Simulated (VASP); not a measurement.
Calculation: PBE GGA, VASP's PBE PAW potentials (set 64) (plane waves; VASP).

A VASP calculation is set up with these files.

**POSCAR**
```
EuS
1
    0.0000000000     3.0082900000     3.0082900000
    3.0082900000     0.0000000000     3.0082900000
    3.0082900000     3.0082900000     0.0000000000
Eu S
1 1
Direct
  0.0000000000   0.0000000000   0.0000000000
  0.5000000000   0.5000000000   0.5000000000
```

File KPOINTS_OPT:
```
k-points along high-symmetry lines
10
Line-mode
Reciprocal
  0.000000   0.000000   0.000000 ! GAMMA
  0.500000   0.000000   0.500000 ! X

  0.500000   0.000000   0.500000 ! X
  0.625000   0.250000   0.625000 ! U

  0.375000   0.375000   0.750000 ! K
  0.000000   0.000000   0.000000 ! GAMMA

  0.000000   0.000000   0.000000 ! GAMMA
  0.500000   0.500000   0.500000 ! L

  0.500000   0.500000   0.500000 ! L
  0.500000   0.250000   0.750000 ! W

  0.500000   0.250000   0.750000 ! W
  0.500000   0.000000   0.500000 ! X
```

**KPOINTS**
```
Automatic mesh
0
G
7 7 7
```

### INCAR
```
# general
SYSTEM   =  EuS
PREC     =  Accurate
ENCUT    =  300   # plane-wave cut-off (eV)
LREAL    =  .False.
LASPH    =  .True.   # aspherical one-centre terms

# electronic loop
EDIFF    =  1E-6   # SCF stop (eV)
NELM     =  100
ALGO     =  Normal   # blocked Davidson
LMAXMIX  =  6   # l cut-off of mixed one-centre charges

# smearing
ISMEAR   =  0
SIGMA    =  0.272   # width (eV)

# functional
GGA      =  PE   # PBE

# spin
ISPIN    =  2   # spin-polarised

# ions
ISIF     =  2   # forces and stress, cell fixed

# output
LWAVE    =  .False.
LCHARG   =  .False.
LORBIT   =  11
```

POTCAR, in this order: Eu S (PBE.64 set). Program: vasp_std. The INCAR's line for the spin-polarised start is left out here.

Output of the run:

File OSZICAR:
```
       N       E                     dE             d eps       ncg     rms          rms(c)
DAV:   1     0.132370106102E+03    0.13237E+03   -0.67512E+03  1654   0.171E+03
DAV:   2     0.249622949582E+01   -0.12987E+03   -0.11720E+03  1802   0.213E+02
DAV:   3    -0.151557786667E+02   -0.17652E+02   -0.17417E+02  1723   0.906E+01
DAV:   4    -0.174450680131E+02   -0.22893E+01   -0.22796E+01  2692   0.272E+01
DAV:   5    -0.175220526477E+02   -0.76985E-01   -0.76951E-01  2382   0.573E+00    0.301E+01
DAV:   6    -0.206559549839E+02   -0.31339E+01   -0.27711E+00  1857   0.140E+01    0.183E+01
DAV:   7    -0.199268536720E+02    0.72910E+00   -0.24665E+00  2191   0.159E+01    0.997E+00
DAV:   8    -0.198829884351E+02    0.43865E-01   -0.20970E+00  2040   0.136E+01    0.820E+00
DAV:   9    -0.198240034003E+02    0.58985E-01   -0.34525E-01  2353   0.601E+00    0.244E+00
DAV:  10    -0.198201235665E+02    0.38798E-02   -0.37153E-02  2666   0.151E+00    0.100E+00
DAV:  11    -0.198204647769E+02   -0.34121E-03   -0.60167E-03  2636   0.431E-01    0.621E-01
DAV:  12    -0.198204686192E+02   -0.38423E-05   -0.14354E-03  2495   0.350E-01    0.386E-01
DAV:  13    -0.198205169766E+02   -0.48357E-04   -0.18125E-04  2538   0.115E-01    0.153E-01
DAV:  14    -0.198205597096E+02   -0.42733E-04   -0.63351E-05  2156   0.630E-02    0.481E-02
DAV:  15    -0.198205604083E+02   -0.69868E-06   -0.52661E-06  2376   0.164E-02
   1 F= -.19820560E+02 E0= -.19795274E+02  d E =-.505731E-01  mag=     6.9622
       N       E                     dE             ncg
       N       E                     dE             ncg
       N       E                     dE             ncg
```

### OUTCAR
```
------------------------ aborting loop because EDIFF is reached ----------------------------------------
  FORCE on cell =-STRESS in cart. coord.  units (eV):
  Direction    XX          YY          ZZ          XY          YZ          ZX
  --------------------------------------------------------------------------------------
  Total       -1.9088920     -1.9088920     -1.9088920     -0.0000000     -0.0000000     -0.0000000
  in kB      -56.1697953    -56.1697953    -56.1697953     -0.0000000     -0.0000000     -0.0000000
  external PRESSURE =     -56.1697953 kB  Pullay stress =       0.0000000 kB
  volume of cell :       54.45
      direct lattice vectors                 reciprocal lattice vectors
     0.000000000  3.008290000  3.008290000    -0.166207380  0.166207380  0.166207380
     3.008290000  0.000000000  3.008290000     0.166207380 -0.166207380  0.166207380
     3.008290000  3.008290000  0.000000000     0.166207380  0.166207380 -0.166207380
  FREE ENERGIE OF THE ION-ELECTRON SYSTEM (eV)
  ---------------------------------------------------
  free  energy   TOTEN  =       -19.8205604083 eV

  energy  without entropy=      -19.7699873254  energy(sigma->0) =      -19.79527387

 total charge

# of ion       s       p       d       f       tot
--------------------------------------------------
    1        2.026   5.732   0.303   6.650  14.711
    2        1.316   2.424   0.000   0.000   3.740
--------------------------------------------------
tot          3.342   8.156   0.303   6.650  18.451

 magnetization (x)

# of ion       s       p       d       f       tot
--------------------------------------------------
    1       -0.015  -0.104   0.087   6.621   6.590
    2       -0.006  -0.063   0.000   0.000  -0.069
--------------------------------------------------
tot         -0.021  -0.167   0.087   6.621   6.520
```
(Selected blocks of OUTCAR.)

File OUTCAR:
```
 val. band max:        4.2270639512   @ k =  -0.4286   0.4286   0.0000

 cond. band min:       4.3697898343   @ k =   0.4286   0.2857   0.0000


 Fermi energy:         4.2385447703

 spin component 1

 k-point     1 :       0.0000    0.0000    0.0000
  band No.  band energies     occupation
      1     -37.5009      1.00000
      2     -16.2179      1.00000
      3     -16.2179      1.00000
      4     -16.2179      1.00000
      5      -9.2759      1.00000
      6       1.3656      1.00000
      7       1.3656      1.00000
      8       1.3656      1.00000
      9       3.6718      0.99839
     10       3.8233      0.98458
     11       3.8233      0.98458
     12       3.8233      0.98457
     13       4.1139      0.74145
     14       4.1139      0.74145
     15       4.1140      0.74144
     16       4.7557      0.00359
     17       5.1901      0.00000
     18       5.1901      0.00000
     19       5.1901      0.00000

 k-point     2 :       0.1429    0.0000    0.0000
  band No.  band energies     occupation
      1     -37.4988      1.00000
      2     -16.2749      1.00000
      3     -16.2221      1.00000
      4     -16.2221      1.00000
      5      -9.1376      1.00000
      6       0.6922      1.00000
      7       1.1224      1.00000
      8       1.1224      1.00000
      9       3.6637      0.99860
     10       3.7870      0.99055
     11       3.7870      0.99055
     12       3.8246      0.98431
     13       3.9293      0.94606
     14       3.9679      0.92032
     15       3.9679      0.92032
     16       5.2022      0.00000
     17       5.5484      0.00000
     18       5.5484      0.00000
     19       5.8580      0.00000

 k-point     3 :       0.2857    0.0000    0.0000
  band No.  band energies     occupation
      1     -37.4942      1.00000
      2     -16.3974      1.00000
      3     -16.2315      1.00000
      4     -16.2315      1.00000
      5      -8.8189      1.00000
...
```

At this cut-off the stress carries a Pulay error, which pulls relaxed volumes low.  The run has a spin-polarised start. Other spin orders were not tried in this run.

The structure comes from a computed database's EuS entry; how it stands against other phases isn't given here. The cell was not relaxed at this level. The band edges printed above are those of the 7×7×7 mesh alone, and their gap is an artefact of it: with the k-points of the path included, the run is metallic. Real EuS is a semiconductor; plain PBE, without a Hubbard U, places its occupied 4f levels too high. The run is one of a series of settings (KPOINTS 7×7×7 Γ-centred mesh against the base run), some of them coarse on purpose.
